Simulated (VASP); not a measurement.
OSZICAR of a VASP run on Fe (space group Fm-3m):

File OSZICAR:
```
...
DAV:   2    -0.885257152349E+01    0.69486E-01   -0.59810E-01  7272   0.133E+01    0.566E-01
DAV:   3    -0.884534022636E+01    0.72313E-02   -0.31472E-02  7144   0.331E+00    0.301E-01
DAV:   4    -0.884326942917E+01    0.20708E-02   -0.17552E-03  9176   0.350E-01    0.685E-02
DAV:   5    -0.884315963333E+01    0.10980E-03   -0.20665E-04  8080   0.196E-01    0.165E-02
DAV:   6    -0.884316127100E+01   -0.16377E-05   -0.13545E-06  8248   0.120E-02    0.551E-03
DAV:   7    -0.884316049538E+01    0.77563E-06   -0.50476E-07  6816   0.113E-02    0.357E-04
DAV:   8    -0.884316050298E+01   -0.76052E-08   -0.53084E-09  3360   0.108E-03
   5 F= -.88431605E+01 E0= -.88428507E+01  d E =-.929484E-03
       N       E                     dE             d eps       ncg     rms          rms(c)
DAV:   1    -0.890490578953E+01   -0.61745E-01   -0.21747E+00  7248   0.274E+01    0.209E+00
DAV:   2    -0.884824812190E+01    0.56658E-01   -0.61359E-01  7216   0.131E+01    0.492E-01
DAV:   3    -0.884346178175E+01    0.47863E-02   -0.31751E-02  7056   0.331E+00    0.291E-01
DAV:   4    -0.884456116117E+01   -0.10994E-02   -0.33426E-03  9072   0.502E-01    0.369E-02
DAV:   5    -0.884472149274E+01   -0.16033E-03   -0.87311E-05  7592   0.168E-01    0.170E-02
DAV:   6    -0.884479698178E+01   -0.75489E-04   -0.22251E-06  8984   0.240E-02    0.679E-03
DAV:   7    -0.884480137176E+01   -0.43900E-05   -0.15696E-06  6896   0.172E-02    0.215E-04
DAV:   8    -0.884480203869E+01   -0.66693E-06   -0.58546E-09  3344   0.148E-03    0.119E-04
DAV:   9    -0.884480248526E+01   -0.44657E-06   -0.14886E-09  3304   0.522E-04    0.286E-05
DAV:  10    -0.884480260529E+01   -0.12004E-06   -0.21098E-10  3296   0.303E-04    0.138E-05
DAV:  11    -0.884480260500E+01    0.29240E-09   -0.30544E-11  3256   0.885E-05
   6 F= -.88448026E+01 E0= -.88444393E+01  d E =-.108996E-02
       N       E                     dE             d eps       ncg     rms          rms(c)
DAV:   1    -0.892215296555E+01   -0.77350E-01   -0.21106E+00  7584   0.260E+01    0.239E+00
DAV:   2    -0.885260692507E+01    0.69546E-01   -0.59903E-01  7144   0.133E+01    0.566E-01
DAV:   3    -0.884535426537E+01    0.72527E-02   -0.31678E-02  7064   0.331E+00    0.301E-01
DAV:   4    -0.884327426346E+01    0.20800E-02   -0.17530E-03  9088   0.351E-01    0.688E-02
DAV:   5    -0.884315979040E+01    0.11447E-03   -0.20707E-04  7984   0.195E-01    0.165E-02
DAV:   6    -0.884316121171E+01   -0.14213E-05   -0.13256E-06  8080   0.121E-02    0.549E-03
DAV:   7    -0.884316050841E+01    0.70330E-06   -0.47122E-07  6600   0.108E-02    0.357E-04
DAV:   8    -0.884316050563E+01    0.27741E-08   -0.60682E-09  3264   0.116E-03
   7 F= -.88431605E+01 E0= -.88428507E+01  d E =-.929483E-03
       N       E                     dE             d eps       ncg     rms          rms(c)
DAV:   1    -0.887104971963E+01   -0.27889E-01   -0.86749E-01 27320   0.150E+01    0.128E+00
DAV:   2    -0.884885116497E+01    0.22199E-01   -0.16616E-01 24408   0.679E+00    0.334E-01
DAV:   3    -0.884637626304E+01    0.24749E-02   -0.91974E-03 23504   0.176E+00    0.185E-01
DAV:   4    -0.884560730176E+01    0.76896E-03   -0.78520E-04 29168   0.240E-01    0.437E-02
DAV:   5    -0.884555736178E+01    0.49940E-04   -0.67680E-05 26184   0.114E-01    0.109E-02
DAV:   6    -0.884555901380E+01   -0.16520E-05   -0.20537E-06 27568   0.190E-02    0.399E-03
DAV:   7    -0.884555946485E+01   -0.45104E-06   -0.12858E-07 16064   0.583E-03    0.308E-04
DAV:   8    -0.884555948923E+01   -0.24381E-07   -0.23703E-09 10528   0.630E-04
   8 F= -.88455595E+01 E0= -.88452739E+01  d E =-.856700E-03
       N       E                     dE             d eps       ncg     rms          rms(c)
DAV:   1    -0.886547466073E+01   -0.19915E-01   -0.46248E-01 26944   0.691E+00    0.988E-01
DAV:   2    -0.884920771052E+01    0.16267E-01   -0.24240E-02 22512   0.186E+00    0.374E-01
DAV:   3    -0.884583850077E+01    0.33692E-02   -0.59191E-03 26800   0.701E-01    0.686E-02
DAV:   4    -0.884558565667E+01    0.25284E-03   -0.24692E-04 25976   0.258E-01    0.270E-02
DAV:   5    -0.884556080991E+01    0.24847E-04   -0.24016E-05 25960   0.745E-02    0.120E-02
DAV:   6    -0.884555955683E+01    0.12531E-05   -0.15738E-06 26056   0.172E-02    0.186E-03
DAV:   7    -0.884555948430E+01    0.72523E-07   -0.16986E-07 11960   0.671E-03
   9 F= -.88455595E+01 E0= -.88452739E+01  d E =-.856711E-03
       N       E                     dE             d eps       ncg     rms          rms(c)
DAV:   1    -0.881818745103E+01    0.27372E-01   -0.42377E-01 26992   0.668E+00    0.595E-01
DAV:   2    -0.882495591745E+01   -0.67685E-02   -0.83519E-03 23376   0.108E+00    0.274E-01
DAV:   3    -0.883775123710E+01   -0.12795E-01   -0.38567E-03 26104   0.601E-01    0.749E-02
DAV:   4    -0.884407761906E+01   -0.63264E-02   -0.54924E-04 26664   0.285E-01    0.198E-02
DAV:   5    -0.884537332288E+01   -0.12957E-02   -0.26028E-05 26288   0.675E-02    0.928E-03
DAV:   6    -0.884555763039E+01   -0.18431E-03   -0.22023E-06 25112   0.220E-02    0.971E-04
DAV:   7    -0.884555910102E+01   -0.14706E-05   -0.20939E-08 12792   0.178E-03    0.411E-04
DAV:   8    -0.884555990840E+01   -0.80737E-06   -0.28088E-09 10920   0.103E-03    0.456E-05
DAV:   9    -0.884556005753E+01   -0.14913E-06   -0.34597E-10 10616   0.331E-04    0.118E-05
DAV:  10    -0.884555999623E+01    0.61297E-07   -0.63554E-11 10712   0.138E-04
  10 F= -.88455600E+01 E0= -.88452744E+01  d E =-.856714E-03
       N       E                     dE             d eps       ncg     rms          rms(c)
DAV:   1    -0.886545999960E+01   -0.19900E-01   -0.45648E-01 25968   0.687E+00    0.988E-01
DAV:   2    -0.884920523242E+01    0.16255E-01   -0.24352E-02 23200   0.187E+00    0.374E-01
DAV:   3    -0.884583666369E+01    0.33686E-02   -0.59029E-03 26800   0.701E-01    0.686E-02
DAV:   4    -0.884558465205E+01    0.25201E-03   -0.24800E-04 26464   0.258E-01    0.270E-02
DAV:   5    -0.884556084040E+01    0.23812E-04   -0.23784E-05 26000   0.742E-02    0.120E-02
DAV:   6    -0.884555997850E+01    0.86190E-06   -0.15992E-06 26152   0.174E-02    0.180E-03
DAV:   7    -0.884555998009E+01   -0.15943E-08   -0.16720E-07 11984   0.662E-03
  11 F= -.88455600E+01 E0= -.88452744E+01  d E =-.856709E-03
       N       E                     dE             d eps       ncg     rms          rms(c)
DAV:   1    -0.885660718025E+01   -0.11047E-01   -0.39903E-01 26072   0.660E+00    0.589E-01
DAV:   2    -0.884920530998E+01    0.74019E-02   -0.80158E-03 23272   0.106E+00    0.274E-01
DAV:   3    -0.884607937565E+01    0.31259E-02   -0.39867E-03 25768   0.612E-01    0.713E-02
DAV:   4    -0.884557578339E+01    0.50359E-03   -0.62735E-04 26360   0.297E-01    0.125E-02
DAV:   5    -0.884556168363E+01    0.14100E-04   -0.74743E-06 25680   0.394E-02    0.730E-03
DAV:   6    -0.884555897675E+01    0.27069E-05   -0.16919E-06 25472   0.191E-02    0.814E-04
DAV:   7    -0.884555939848E+01   -0.42173E-06   -0.15528E-08 11752   0.167E-03    0.347E-04
DAV:   8    -0.884555989182E+01   -0.49335E-06   -0.18420E-09 10800   0.814E-04    0.311E-05
DAV:   9    -0.884555994616E+01   -0.54337E-07   -0.24741E-10 10656   0.257E-04
  12 F= -.88455599E+01 E0= -.88452744E+01  d E =-.856714E-03
       N       E                     dE             d eps       ncg     rms          rms(c)
DAV:   1    -0.886546300366E+01   -0.19903E-01   -0.46068E-01 25544   0.691E+00    0.988E-01
DAV:   2    -0.884920638440E+01    0.16257E-01   -0.24311E-02 22888   0.187E+00    0.374E-01
DAV:   3    -0.884583709123E+01    0.33693E-02   -0.59094E-03 26992   0.702E-01    0.687E-02
DAV:   4    -0.884558687370E+01    0.25022E-03   -0.24245E-04 26272   0.255E-01    0.276E-02
DAV:   5    -0.884556087220E+01    0.26002E-04   -0.26132E-05 26136   0.780E-02    0.120E-02
DAV:   6    -0.884555995897E+01    0.91323E-06   -0.16115E-06 26128   0.174E-02    0.189E-03
DAV:   7    -0.884555995491E+01    0.40588E-08   -0.17488E-07 11936   0.681E-03
  13 F= -.88455600E+01 E0= -.88452744E+01  d E =-.856710E-03
       N       E                     dE             d eps       ncg     rms          rms(c)
DAV:   1    -0.880558744431E+01    0.39973E-01   -0.10342E+00  2864   0.936E+00    0.343E-01
DAV:   2    -0.881994292399E+01   -0.14355E-01   -0.82557E-03  3320   0.112E+00    0.213E-01
DAV:   3    -0.884670576234E+01   -0.26763E-01   -0.65420E-03  3240   0.712E-01    0.190E-02
DAV:   4    -0.884712347607E+01   -0.41771E-03   -0.38332E-05  3056   0.883E-02    0.103E-02
DAV:   5    -0.884721331764E+01   -0.89842E-04   -0.37091E-07  3528   0.685E-03    0.216E-03
DAV:   6    -0.884722753137E+01   -0.14214E-04   -0.36472E-08  1888   0.268E-03    0.399E-04
DAV:   7    -0.884722927077E+01   -0.17394E-05   -0.21180E-09  1392   0.755E-04    0.465E-05
DAV:   8    -0.884722931250E+01   -0.41727E-07   -0.35795E-10  1424   0.331E-04
  14 F= -.88472293E+01 E0= -.88469097E+01  d E =-.958754E-03
       N       E                     dE             d eps       ncg     rms          rms(c)
DAV:   1    -0.884799776687E+01   -0.76850E-03   -0.33294E+00  2640   0.161E+01    0.220E-01
DAV:   2    -0.884828697272E+01   -0.28921E-03   -0.17374E-02  2776   0.178E+00    0.139E-01
DAV:   3    -0.884733356685E+01    0.95341E-03   -0.14562E-03  3608   0.507E-01    0.577E-02
DAV:   4    -0.884723261425E+01    0.10095E-03   -0.28426E-04  3704   0.223E-01    0.111E-02
DAV:   5    -0.884723018011E+01    0.24341E-05   -0.23906E-05  3040   0.846E-02    0.363E-03
DAV:   6    -0.884722940513E+01    0.77498E-06   -0.10209E-06  2944   0.177E-02    0.445E-04
DAV:   7    -0.884722937051E+01    0.34625E-07   -0.19169E-08  1440   0.236E-03
  15 F= -.88472294E+01 E0= -.88469098E+01  d E =-.958747E-03
```

Q: Which electronic solver shows in the log?

A: It is blocked Davidson (ALGO = Normal, or the opening steps of other solvers). The INCAR had ALGO = Normal.

Q: How was spin treated?

A: Without spin polarisation: there is no mag entry.

Q: Can the final energy be trusted as converged?

A: The calculation finished and met its thresholds. It stopped with EDIFF = 1E-7, NELM = 100 (PBEsol GGA, plane waves, VASP's PBE PAW potentials (set 64)).

The structure comes from a measured Fe entry (Fm-3m) of the Crystallography Open Database, whose conditions weren't checked. It was relaxed first, which changed the volume by -17 %. The run is not spin-polarised, so no magnetic state was tried.
